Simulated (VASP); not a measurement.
Method: PBEsol GGA, VASP's PBE PAW potentials (set 64) (plane waves; VASP).

VASP input:

File KPOINTS:
```
kpoints
0
gamma
 8 8 8
0 0 0
```

INCAR:
```
# general
SYSTEM   =  InSb
PREC     =  Accurate
ENCUT    =  500
LREAL    =  .FALSE.
LASPH    =  .TRUE.

# electronic loop
EDIFF    =  1E-6
NELM     =  100
ALGO     =  Normal
LMAXMIX  =  4

# smearing
ISMEAR   =  0
SIGMA    =  0.05

# functional
GGA      =  PS

# ions
IBRION   =  2
NSW      =  40
ISIF     =  3
EDIFFG   =  -0.02
PSTRESS  =  300

# output
LWAVE    =  .FALSE.
LCHARG   =  .FALSE.
```

### POSCAR
```
InSb
1.0
  0.0000000000   2.9269616425   2.9269616425
  2.9269616425   0.0000000000   2.9269616425
  2.9269616425   2.9269616425   0.0000000000
In Sb
1 1
Direct
  1.0000000000   1.0000000000   1.0000000000
  0.2500000000   0.2500000000   0.2500000000
```

POTCAR, in this order: In_d Sb (PBE.64 set). Program: vasp_std.

Output

OSZICAR:
```
       N       E                     dE             d eps       ncg     rms          rms(c)
DAV:   1     0.117080235370E+03    0.11708E+03   -0.82813E+03   754   0.148E+03
DAV:   2     0.872567060327E+00   -0.11621E+03   -0.11338E+03   809   0.336E+02
DAV:   3    -0.644347541631E+01   -0.73160E+01   -0.72470E+01   954   0.884E+01
DAV:   4    -0.662877469940E+01   -0.18530E+00   -0.18525E+00   908   0.155E+01
DAV:   5    -0.663713046160E+01   -0.83558E-02   -0.83556E-02  1078   0.281E+00    0.675E+00
DAV:   6    -0.643628308185E+01    0.20085E+00   -0.24896E-01  1012   0.118E+01    0.376E+00
DAV:   7    -0.638078029320E+01    0.55503E-01   -0.14420E-01   966   0.543E+00    0.940E-01
DAV:   8    -0.637935189359E+01    0.14284E-02   -0.13586E-02  1026   0.185E+00    0.545E-01
DAV:   9    -0.637953777342E+01   -0.18588E-03   -0.88250E-04   865   0.255E-01    0.132E-01
DAV:  10    -0.637955439602E+01   -0.16623E-04   -0.61474E-05  1164   0.128E-01    0.627E-02
DAV:  11    -0.637956447076E+01   -0.10075E-04   -0.22228E-05   824   0.693E-02    0.270E-02
DAV:  12    -0.637956492466E+01   -0.45390E-06   -0.72553E-07   617   0.143E-02
   1 F= 0.30110009E+01 E0= 0.30110009E+01  d E =0.301100E+01
       N       E                     dE             d eps       ncg     rms          rms(c)
DAV:   1    -0.635273124507E+01    0.26833E-01   -0.35917E-02   964   0.439E+00    0.261E-01
DAV:   2    -0.635141986808E+01    0.13114E-02   -0.28435E-03   939   0.146E+00    0.873E-02
DAV:   3    -0.635121495425E+01    0.20491E-03   -0.56225E-04  1024   0.583E-01    0.551E-02
DAV:   4    -0.635121116378E+01    0.37905E-05   -0.27240E-05   804   0.541E-02    0.378E-02
DAV:   5    -0.635120876777E+01    0.23960E-05   -0.52580E-06   894   0.241E-02    0.153E-02
DAV:   6    -0.635120938701E+01   -0.61923E-06   -0.51408E-07   392   0.872E-03
   2 F= 0.30111242E+01 E0= 0.30111242E+01  d E =0.123327E-03
       N       E                     dE             d eps       ncg     rms          rms(c)
DAV:   1    -0.637328080934E+01   -0.22072E-01   -0.20035E-02   959   0.330E+00    0.193E-01
DAV:   2    -0.637256147743E+01    0.71933E-03   -0.15636E-03   939   0.107E+00    0.654E-02
DAV:   3    -0.637244258252E+01    0.11889E-03   -0.31774E-04  1024   0.438E-01    0.404E-02
DAV:   4    -0.637243841305E+01    0.41695E-05   -0.15209E-05   804   0.408E-02    0.277E-02
DAV:   5    -0.637243366397E+01    0.47491E-05   -0.28758E-06   824   0.175E-02    0.114E-02
DAV:   6    -0.637243278727E+01    0.87670E-06   -0.29567E-07   382   0.651E-03
   3 F= 0.30109886E+01 E0= 0.30109886E+01  d E =-.123400E-04
```

OUTCAR:
```
------------------------ aborting loop because EDIFF is reached ----------------------------------------
  FORCE on cell =-STRESS in cart. coord.  units (eV):
  Direction    XX          YY          ZZ          XY          YZ          ZX
  --------------------------------------------------------------------------------------
  Total        9.3849377      9.3849377      9.3849377     -0.0000000      0.0000000      0.0000000
  in kB      300.0484786    300.0484786    300.0484786     -0.0000000      0.0000000      0.0000000
  external PRESSURE =       0.0484786 kB  Pullay stress =     300.0000000 kB
  volume of cell :       50.11
      direct lattice vectors                 reciprocal lattice vectors
     0.000000000  2.926219163  2.926219163    -0.170868951  0.170868951  0.170868951
     2.926219163  0.000000000  2.926219163     0.170868951 -0.170868951  0.170868951
     2.926219163  2.926219163  0.000000000     0.170868951  0.170868951 -0.170868951
  FREE ENERGIE OF THE ION-ELECTRON SYSTEM (eV)
  ---------------------------------------------------
  free  energy   TOTEN  =        -6.3724327873 eV

  energy  without entropy=       -6.3724327873  energy(sigma->0) =       -6.37243279
  enthalpy is  TOTEN    =         3.0109885594 eV   P V=        9.3834213467

 reached required accuracy - stopping structural energy minimisation
```
(Selected blocks of OUTCAR.)

**CONTCAR**
```
InSb
   1.00000000000000
     0.0000000000000000    2.9262191626834522    2.9262191626834517
     2.9262191626834522    0.0000000000000000    2.9262191626834517
     2.9262191626834522    2.9262191626834522    0.0000000000000000
  In              Sb
     1     1
Direct
     0.0000000000000000    0.0000000000000000    0.0000000000000000
     0.2500000000000000    0.2500000000000000    0.2500000000000000
```

The compound is InSb in the zinc blende structure. This run relaxes it under an external pressure of 30 GPa. Real InSb leaves zinc blende for denser, metallic phases at far lower pressure, so the compressed cell is hypothetical. Symmetry was kept, so distortions that lower it aren't found.
